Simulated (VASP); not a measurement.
All values below come from AM05 GGA, VASP's PBE PAW potentials (set 64) (plane waves; VASP).

A VASP calculation is set up with these files.

INCAR:
```
SYSTEM = C
PREC = Accurate; ENCUT = 520; LREAL = .FALSE.
LASPH = .TRUE.
EDIFF = 1E-6; NELM = 100; ALGO = Normal
ISMEAR = 1; SIGMA = 0.1
GGA = AM
IBRION = 2; NSW = 60; ISIF = 3
EDIFFG = -0.02
LWAVE = .FALSE.; LCHARG = .FALSE.
```

**KPOINTS**
```
kpoints
0
gamma
13 13 4
0 0 0
```

File POSCAR:
```
C
1.0
  1.2306744812  -2.1315902350   0.0000000000
  1.2306744812   2.1315902350   0.0000000000
  0.0000000000   0.0000000000   7.8196882513
C
4
Direct
  0.0000000000   0.0000000000   0.2500000000
  0.0000000000   0.0000000000   0.7500000000
  0.3333330000   0.6666670000   0.2500000000
  0.6666670000   0.3333330000   0.7500000000
```

POTCAR, in this order: C (PBE.64 set). Program: vasp_std.

The resulting files:

### OSZICAR
```
       N       E                     dE             d eps       ncg     rms          rms(c)
DAV:   1     0.544824348580E+02    0.54482E+02   -0.81574E+03  1520   0.121E+03
DAV:   2    -0.359265460544E+02   -0.90409E+02   -0.80869E+02  2184   0.231E+02
DAV:   3    -0.403678099760E+02   -0.44413E+01   -0.44050E+01  1876   0.528E+01
DAV:   4    -0.404337220071E+02   -0.65912E-01   -0.65758E-01  1920   0.737E+00
DAV:   5    -0.404353909419E+02   -0.16689E-02   -0.16685E-02  1904   0.114E+00    0.918E+00
DAV:   6    -0.386130212732E+02    0.18224E+01   -0.17046E+00  1780   0.909E+00    0.538E+00
DAV:   7    -0.379968905281E+02    0.61613E+00   -0.20617E+00  1772   0.100E+01    0.132E+00
DAV:   8    -0.380089856894E+02   -0.12095E-01   -0.74684E-02  1664   0.192E+00    0.116E-01
DAV:   9    -0.380091056435E+02   -0.11995E-03   -0.14096E-03  1936   0.311E-01    0.796E-02
DAV:  10    -0.380098053594E+02   -0.69972E-03   -0.93329E-04  1684   0.234E-01    0.452E-02
DAV:  11    -0.380098118961E+02   -0.65367E-05   -0.12375E-05  1984   0.304E-02    0.524E-03
DAV:  12    -0.380098168656E+02   -0.49695E-05   -0.51939E-06  1760   0.190E-02    0.362E-03
DAV:  13    -0.380098169331E+02   -0.67504E-07   -0.16520E-07  1328   0.364E-03
   1 F= -.38009817E+02 E0= -.38009881E+02  d E =-.380098E+02
       N       E                     dE             d eps       ncg     rms          rms(c)
DAV:   1    -0.380103507597E+02   -0.53389E-03   -0.17014E-02  1564   0.111E+00    0.778E-02
DAV:   2    -0.380100703543E+02    0.28041E-03   -0.36386E-04  1724   0.149E-01    0.454E-02
DAV:   3    -0.380099333175E+02    0.13704E-03   -0.41826E-04  1872   0.142E-01    0.128E-02
DAV:   4    -0.380099338529E+02   -0.53545E-06   -0.15572E-05  1712   0.302E-02    0.503E-03
DAV:   5    -0.380099338082E+02    0.44693E-07   -0.15967E-06  1304   0.110E-02
   2 F= -.38009934E+02 E0= -.38009998E+02  d E =-.116875E-03
       N       E                     dE             d eps       ncg     rms          rms(c)
DAV:   1    -0.380099360912E+02   -0.22383E-05   -0.59722E-05  1580   0.658E-02    0.509E-03
DAV:   2    -0.380099349822E+02    0.11091E-05   -0.13306E-06  1180   0.917E-03    0.294E-03
DAV:   3    -0.380099344721E+02    0.51006E-06   -0.16782E-06  1524   0.934E-03
   3 F= -.38009934E+02 E0= -.38009999E+02  d E =-.117539E-03
       N       E                     dE             d eps       ncg     rms          rms(c)
DAV:   1    -0.380100811301E+02   -0.14615E-03   -0.23581E-03  1540   0.399E-01    0.325E-02
DAV:   2    -0.380100331279E+02    0.48002E-04   -0.60868E-05  1592   0.608E-02    0.175E-02
DAV:   3    -0.380100124411E+02    0.20687E-04   -0.65617E-05  1700   0.561E-02    0.518E-03
DAV:   4    -0.380100125561E+02   -0.11494E-06   -0.12810E-06  1444   0.943E-03
   4 F= -.38010013E+02 E0= -.38010077E+02  d E =-.780840E-04
       N       E                     dE             d eps       ncg     rms          rms(c)
DAV:   1    -0.380108700035E+02   -0.85756E-03   -0.21409E-02  1528   0.120E+00    0.963E-02
DAV:   2    -0.380104318648E+02    0.43814E-03   -0.55275E-04  1552   0.183E-01    0.520E-02
DAV:   3    -0.380102417685E+02    0.19010E-03   -0.60160E-04  1696   0.169E-01    0.159E-02
DAV:   4    -0.380102428147E+02   -0.10462E-05   -0.12115E-05  1752   0.288E-02    0.172E-02
DAV:   5    -0.380102426598E+02    0.15485E-06   -0.10217E-05  1648   0.272E-02    0.636E-03
DAV:   6    -0.380102425494E+02    0.11041E-06   -0.15853E-06  1272   0.904E-03
   5 F= -.38010243E+02 E0= -.38010307E+02  d E =-.308077E-03
       N       E                     dE             d eps       ncg     rms          rms(c)
DAV:   1    -0.380131325722E+02   -0.28899E-02   -0.84419E-02  1528   0.238E+00    0.190E-01
DAV:   2    -0.380114278465E+02    0.17047E-02   -0.21546E-03  1544   0.362E-01    0.103E-01
DAV:   3    -0.380106841561E+02    0.74369E-03   -0.23601E-03  1688   0.335E-01    0.315E-02
DAV:   4    -0.380106883170E+02   -0.41610E-05   -0.47838E-05  1736   0.571E-02    0.346E-02
DAV:   5    -0.380106896989E+02   -0.13819E-05   -0.43110E-05  1648   0.559E-02    0.108E-02
DAV:   6    -0.380106888864E+02    0.81246E-06   -0.53964E-06  1748   0.165E-02
   6 F= -.38010689E+02 E0= -.38010754E+02  d E =-.754414E-03
       N       E                     dE             d eps       ncg     rms          rms(c)
DAV:   1    -0.380212519260E+02   -0.10562E-01   -0.33388E-01  1532   0.473E+00    0.379E-01
DAV:   2    -0.380144737104E+02    0.67782E-02   -0.85244E-03  1532   0.721E-01    0.206E-01
DAV:   3    -0.380114993666E+02    0.29743E-02   -0.94828E-03  1684   0.672E-01    0.633E-02
DAV:   4    -0.380115162045E+02   -0.16838E-04   -0.19398E-04  1736   0.115E-01    0.703E-02
DAV:   5    -0.380115265719E+02   -0.10367E-04   -0.17615E-04  1616   0.114E-01    0.196E-02
DAV:   6    -0.380115230789E+02    0.34930E-05   -0.17117E-05  1812   0.298E-02    0.200E-02
DAV:   7    -0.380115263606E+02   -0.32817E-05   -0.22568E-06  1644   0.119E-02    0.128E-02
DAV:   8    -0.380115267341E+02   -0.37352E-06   -0.56305E-08  1212   0.215E-03
   7 F= -.38011527E+02 E0= -.38011593E+02  d E =-.159226E-02
       N       E                     dE             d eps       ncg     rms          rms(c)
DAV:   1    -0.380512970014E+02   -0.39771E-01   -0.13053E+00  1536   0.933E+00    0.751E-01
DAV:   2    -0.380246972172E+02    0.26600E-01   -0.33342E-02  1532   0.143E+00    0.410E-01
DAV:   3    -0.380128465218E+02    0.11851E-01   -0.38098E-02  1664   0.135E+00    0.128E-01
DAV:   4    -0.380129148018E+02   -0.68280E-04   -0.78628E-04  1748   0.230E-01    0.144E-01
DAV:   5    -0.380129629756E+02   -0.48174E-04   -0.71344E-04  1608   0.227E-01    0.376E-02
DAV:   6    -0.380129536243E+02    0.93513E-05   -0.47413E-05  1836   0.508E-02    0.337E-02
DAV:   7    -0.380129629273E+02   -0.93030E-05   -0.88906E-06  1608   0.230E-02    0.189E-02
DAV:   8    -0.380129643349E+02   -0.14076E-05   -0.42799E-07  1244   0.578E-03    0.129E-02
DAV:   9    -0.380129646409E+02   -0.30598E-06   -0.41748E-07  1144   0.646E-03
   8 F= -.38012965E+02 E0= -.38013034E+02  d E =-.303017E-02
       N       E                     dE             d eps       ncg     rms          rms(c)
DAV:   1    -0.381623869174E+02   -0.14942E+00   -0.49878E+00  1552   0.181E+01    0.146E+00
DAV:   2    -0.380613031543E+02    0.10108E+00   -0.12866E-01  1544   0.280E+00    0.806E-01
DAV:   3    -0.380142559084E+02    0.47047E-01   -0.15583E-01  1640   0.270E+00    0.268E-01
DAV:   4    -0.380144867154E+02   -0.23081E-03   -0.32212E-03  1756   0.451E-01    0.288E-01
DAV:   5    -0.380144998541E+02   -0.13139E-04   -0.54319E-04  1632   0.195E-01    0.210E-01
DAV:   6    -0.380147107005E+02   -0.21085E-03   -0.54811E-04  1624   0.224E-01    0.137E-01
DAV:   7    -0.380147431482E+02   -0.32448E-04   -0.17979E-05  1820   0.342E-02    0.121E-01
DAV:   8    -0.380147722382E+02   -0.29090E-04   -0.13407E-05  1628   0.308E-02    0.871E-02
DAV:   9    -0.380147729136E+02   -0.67546E-06   -0.10910E-06  1320   0.100E-02
   9 F= -.38014773E+02 E0= -.38014853E+02  d E =-.483844E-02
```

File OUTCAR:
```
------------------------ aborting loop because EDIFF is reached ----------------------------------------
  FORCE on cell =-STRESS in cart. coord.  units (eV):
  Direction    XX          YY          ZZ          XY          YZ          ZX
  --------------------------------------------------------------------------------------
  Total        0.0686047      0.0686047     -0.0416595      0.0000000      0.0000000      0.0000000
  in kB        2.5201844      2.5201832     -1.5303557      0.0000000      0.0000000      0.0000000
  external PRESSURE =       1.1700040 kB  Pullay stress =       0.0000000 kB
  volume of cell :       43.61
      direct lattice vectors                 reciprocal lattice vectors
     1.230106791 -2.130606968 -0.000000000     0.406468775 -0.234674911 -0.000000000
     1.230106791  2.130606968  0.000000000     0.406468775  0.234674911 -0.000000000
     0.000000000 -0.000000000  8.320630339     0.000000000 -0.000000000  0.120183202
 POSITION                                       TOTAL-FORCE (eV/Angst)
 -----------------------------------------------------------------------------------
      0.00000     -0.00000      2.08016        -0.000000     -0.000000     -0.000000
      0.00000     -0.00000      6.24047         0.000000      0.000000      0.000000
      1.23011      0.71020      2.08016         0.000000      0.000000      0.000000
      1.23011     -0.71020      6.24047         0.000000     -0.000000     -0.000000
 -----------------------------------------------------------------------------------
    total drift:                                0.000000     -0.000000      0.000000
  FREE ENERGIE OF THE ION-ELECTRON SYSTEM (eV)
  ---------------------------------------------------
  free  energy   TOTEN  =       -38.0147729136 eV

  energy  without entropy=      -38.0150143165  energy(sigma->0) =      -38.01485338

 reached required accuracy - stopping structural energy minimisation
```
(Selected blocks of OUTCAR.)

**CONTCAR**
```
C
   1.00000000000000
     1.2301067912390731   -2.1306069678551030   -0.0000000000000000
     1.2301067912390731    2.1306069678551030    0.0000000000000000
     0.0000000000000000   -0.0000000000000000    8.3206303387003580
  C
     4
Direct
     0.0000000000000000    0.0000000000000000    0.2500000000000000
     0.0000000000000000    0.0000000000000000    0.7500000000000000
     0.3333330000000032    0.6666669999999968    0.2500000000000000
     0.6666669999999968    0.3333330000000032    0.7500000000000000
```

Energy and stress use the plane-wave basis of the starting cell. Without a dispersion term in the relaxation, distances and binding between the weakly bound layers, chains or molecules are unreliable, and so is what depends on them.

The compound is C in the graphite structure. This run relaxes it, but the final c of 8.32 Å isn't a converged minimum: the energy is nearly flat along c, the cell was still growing at the last step, and stresses of 2.5 kB in the plane and -1.5 kB along c remain when the force threshold stops the run. Symmetry was kept, so distortions that lower it aren't found. The start is the result of an earlier pass.
